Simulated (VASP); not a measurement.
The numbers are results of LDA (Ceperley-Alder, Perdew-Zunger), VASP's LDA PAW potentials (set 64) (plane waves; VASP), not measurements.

The input files of a VASP run:

INCAR:
```
SYSTEM  =  HfTe2
PREC  =  Accurate; ENCUT  =  400; LREAL  =  .False.
LASPH  =  .True.
EDIFF  =  1E-6; NELM  =  100; ALGO  =  Normal
LMAXMIX  =  6
ISMEAR  =  1; SIGMA  =  0.1
IBRION  =  2; NSW  =  60; ISIF  =  3
EDIFFG  =  -0.02
LWAVE  =  .False.; LCHARG  =  .False.
```

### KPOINTS
```
Automatic mesh
0
Gamma
8 8 5
0 0 0
```

**POSCAR**
```
HfTe2
1.0
  3.8412130124   0.0000000000   0.0000000000
 -1.9206065062   3.3265882076   0.0000000000
  0.0000000000   0.0000000000   6.4722665665
Hf Te
1 2
Cartesian
  0.0000000000   0.0000000000   0.0000000000
 -0.0000019206   2.2177265806   1.7654357295
  1.9206084268   1.1088616270   4.7068308370
```

POTCAR, in this order: Hf_pv Te (LDA.64 set). Program: vasp_std.

The run wrote:

### OUTCAR
```
 ion  position               nearest neighbor table
   1  0.000  0.000  0.000-   2 2.83   3 2.83   3 2.83   2 2.83   3 2.83   2 2.83
   2  0.333  0.667  0.273-   1 2.83   1 2.83   1 2.83   3 3.68   3 3.68   3 3.68
   3  0.667  0.333  0.727-   1 2.83   1 2.83   1 2.83   2 3.68   2 3.68   2 3.68
  LATTYP: Found a hexagonal cell.
 ALAT       =     3.8412130124
 C/A-ratio  =     1.6849538272
 Subroutine PRICEL returns:
 Original cell was already a primitive cell.
 Subroutine GETGRP returns: Found 12 space group operations
The static configuration has the point symmetry D_3d.
The dynamic configuration has the point symmetry D_3d.
 Subroutine INISYM returns: Found 12 space group operations
 Subroutine IBZKPT returns following result:
 Found     40 irreducible k-points:

 Following reciprocal coordinates:
            Coordinates               Weight
  0.000000  0.000000  0.000000      1.000000
  0.125000 -0.000000  0.000000      6.000000
  0.250000 -0.000000  0.000000      6.000000
  0.375000 -0.000000  0.000000      6.000000
  0.500000 -0.000000  0.000000      3.000000
  0.125000  0.125000  0.000000      6.000000
  0.250000  0.125000  0.000000     12.000000
  0.375000  0.125000  0.000000     12.000000
  0.250000  0.250000  0.000000      6.000000
  0.375000  0.250000  0.000000      6.000000
  0.000000  0.000000  0.200000      2.000000
  0.125000 -0.000000  0.200000      6.000000
  0.000000  0.125000  0.200000      6.000000
  0.250000 -0.000000  0.200000      6.000000
  0.000000  0.250000  0.200000      6.000000
  0.375000 -0.000000  0.200000      6.000000
  0.000000  0.375000  0.200000      6.000000
  0.500000 -0.000000  0.200000      6.000000
  0.125000  0.125000  0.200000     12.000000
  0.250000  0.125000  0.200000     12.000000
 -0.125000  0.375000  0.200000     12.000000
  0.375000  0.125000  0.200000     12.000000
...
```

**OSZICAR**
```
       N       E                     dE             d eps       ncg     rms          rms(c)
DAV:   1     0.630599365083E+02    0.63060E+02   -0.89667E+03  1312   0.101E+03
DAV:   2    -0.181190456487E+02   -0.81179E+02   -0.79522E+02  1600   0.199E+02
DAV:   3    -0.215026287164E+02   -0.33836E+01   -0.33630E+01  1571   0.364E+01
DAV:   4    -0.215595719371E+02   -0.56943E-01   -0.56893E-01  1848   0.526E+00
DAV:   5    -0.215600163265E+02   -0.44439E-03   -0.44408E-03  1565   0.369E-01    0.467E+01
DAV:   6    -0.208783214380E+02    0.68169E+00   -0.28870E+00  1417   0.751E+00    0.319E+01
DAV:   7    -0.208305842839E+02    0.47737E-01   -0.15476E+00  1347   0.630E+00    0.465E+00
DAV:   8    -0.207674802291E+02    0.63104E-01   -0.31675E-01  1354   0.261E+00    0.587E-01
DAV:   9    -0.207651783515E+02    0.23019E-02   -0.29941E-02  1712   0.908E-01    0.746E-01
DAV:  10    -0.207647394631E+02    0.43889E-03   -0.57202E-03  1475   0.418E-01    0.235E-01
DAV:  11    -0.207647781764E+02   -0.38713E-04   -0.60703E-04  1551   0.125E-01    0.242E-01
DAV:  12    -0.207647345092E+02    0.43667E-04   -0.10944E-04  1527   0.480E-02    0.138E-01
DAV:  13    -0.207647266725E+02    0.78366E-05   -0.50927E-05  1539   0.335E-02    0.927E-03
DAV:  14    -0.207647267622E+02   -0.89697E-07   -0.17386E-06  1299   0.827E-03
   1 F= -.20764727E+02 E0= -.20764515E+02  d E =-.207647E+02
       N       E                     dE             d eps       ncg     rms          rms(c)
DAV:   1    -0.207662392195E+02   -0.15125E-02   -0.42860E-02  1305   0.147E+00    0.556E-01
DAV:   2    -0.207651077120E+02    0.11315E-02   -0.22470E-03  1305   0.333E-01    0.167E-01
DAV:   3    -0.207647033806E+02    0.40433E-03   -0.68023E-04  1501   0.171E-01    0.119E-01
DAV:   4    -0.207646499221E+02    0.53459E-04   -0.92860E-05  1599   0.605E-02    0.958E-02
DAV:   5    -0.207646447350E+02    0.51871E-05   -0.72379E-06  1696   0.157E-02    0.454E-02
DAV:   6    -0.207646436815E+02    0.10535E-05   -0.26700E-06  1285   0.675E-03    0.724E-03
DAV:   7    -0.207646436948E+02   -0.13284E-07   -0.27652E-07   740   0.285E-03
   2 F= -.20764644E+02 E0= -.20764432E+02  d E =0.830674E-04
       N       E                     dE             d eps       ncg     rms          rms(c)
DAV:   1    -0.207653630497E+02   -0.71937E-03   -0.13553E-02  1319   0.826E-01    0.307E-01
DAV:   2    -0.207650075818E+02    0.35547E-03   -0.70156E-04  1284   0.186E-01    0.920E-02
DAV:   3    -0.207648805667E+02    0.12702E-03   -0.21427E-04  1445   0.961E-02    0.657E-02
DAV:   4    -0.207648638223E+02    0.16744E-04   -0.28609E-05  1599   0.337E-02    0.539E-02
DAV:   5    -0.207648620439E+02    0.17784E-05   -0.22411E-06  1290   0.903E-03    0.238E-02
DAV:   6    -0.207648617595E+02    0.28447E-06   -0.78430E-07   775   0.436E-03
   3 F= -.20764862E+02 E0= -.20764650E+02  d E =-.134997E-03
```

OUTCAR:
```
------------------------ aborting loop because EDIFF is reached ----------------------------------------
  FORCE on cell =-STRESS in cart. coord.  units (eV):
  Direction    XX          YY          ZZ          XY          YZ          ZX
  --------------------------------------------------------------------------------------
  Total       -0.0125390     -0.0125390      0.0058729     -0.0000000      0.0000000      0.0000000
  in kB       -0.2424055     -0.2424055      0.1135352     -0.0000000      0.0000000      0.0000000
  external PRESSURE =      -0.1237586 kB  Pullay stress =       0.0000000 kB
  volume of cell :       82.88
      direct lattice vectors                 reciprocal lattice vectors
     3.843343070 -0.000000000  0.000000000     0.260190147  0.150220845 -0.000000000
    -1.921671535  3.328432892  0.000000000     0.000000000  0.300441689 -0.000000000
     0.000000000  0.000000000  6.478600040     0.000000000  0.000000000  0.154354335
  FREE ENERGIE OF THE ION-ELECTRON SYSTEM (eV)
  ---------------------------------------------------
  free  energy   TOTEN  =       -20.7648617595 eV

  energy  without entropy=      -20.7642258404  energy(sigma->0) =      -20.76464979

 reached required accuracy - stopping structural energy minimisation
```
(Selected blocks of OUTCAR.)

CONTCAR:
```
HfTe2
   1.00000000000000
     3.8433430704288041   -0.0000000000000000    0.0000000000000000
    -1.9216715352144020    3.3284328922265174    0.0000000000000000
     0.0000000000000000    0.0000000000000000    6.4786000399432773
  Hf              Te
     1     2
Direct
     0.0000000000000000    0.0000000000000000    0.0000000000000000
     0.3333330000000032    0.6666669999999968    0.2728846792838500
     0.6666669999999968    0.3333330000000032    0.7271153207161500
```

The structure comes from a computed database's HfTe2 entry (P-3m1); how it stands against other phases isn't given here. This run relaxes it. Symmetry was kept, so distortions that lower it aren't found. The start is the result of an earlier pass.
